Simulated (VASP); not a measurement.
A slab of Si (6 atoms) lies on a slab of NiSi$_{2}$ (9 atoms), which is strained to the upper slab's lattice; vacuum lies outside, and all atoms relax along the surface normal, while the threefold symmetry keeps them from sliding sideways. 2 lateral placings were started. The work of adhesion counts from the two slabs relaxed apart with the same lateral lattice; bare or polar faces keep loose bonds or charge there, which raises it. Calculation: PBE GGA, VASP's PBE PAW potentials (set 64) (plane waves; VASP). Settings: PREC = Normal, LREAL = Auto, 350 eV cut-off, 7×7×1 Γ-centred mesh, first-order Methfessel-Paxton smearing of 0.10 eV, potentials Si Ni.

The placing of lowest energy ends as:

```xyz
15
Lattice="3.8403 0.0000 0.0000 -1.9201 3.3258 0.0000 0.0000 0.0000 32.0637" Properties=species:S:1:pos:R:3 pbc="T T T"
Si     1.9202     1.1086     7.5896
Si     0.0000     2.2172    10.6124
Si     3.8403     0.0000     8.9878
Si     3.8403     0.0000    13.7876
Si     1.9202     1.1086    12.1279
Si     0.0000     2.2172    15.1918
Si     0.0000     0.0000    18.3229
Si     0.0000     2.2172    17.5432
Si     1.9202     1.1086    21.4805
Si     0.0000     0.0000    20.6941
Si     0.0000     2.2172    24.5901
Si     1.9202     1.1086    23.8758
Ni     0.0000     2.2172     8.3006
Ni     0.0000     0.0000    11.3637
Ni     1.9202     1.1086    14.3883
```
Starting moments (μB, in the order of the record's atoms Si Si Si Si Si Si Si Si Si Si Si Si Ni Ni Ni): 0.0 0.0 0.0 0.0 0.0 0.0 0.0 0.0 0.0 0.0 0.0 0.0 0.7 0.7 0.7.

Question: Give the work of adhesion of this placing, and how much the placing matters.

Answer: 2.09 J/m²; the other placing, held at its site by symmetry, binds by 1.12 J/m² less. This is a chemically bonded contact.
```json
[
 {"placing": "1", "work of adhesion (J/m²)": "0.97", "distance between the slabs (Å)": "2.08", "work function on the Si side (eV)": "4.63", "on the NiSi2 side (eV)": "4.54"},
 {"placing": "2", "work of adhesion (J/m²)": "2.09", "distance between the slabs (Å)": "2.35", "work function on the Si side (eV)": "4.60", "on the NiSi2 side (eV)": "4.57"}
]
```

Runs of the series that failed, ran out of time, didn't relax or are held back are left out.
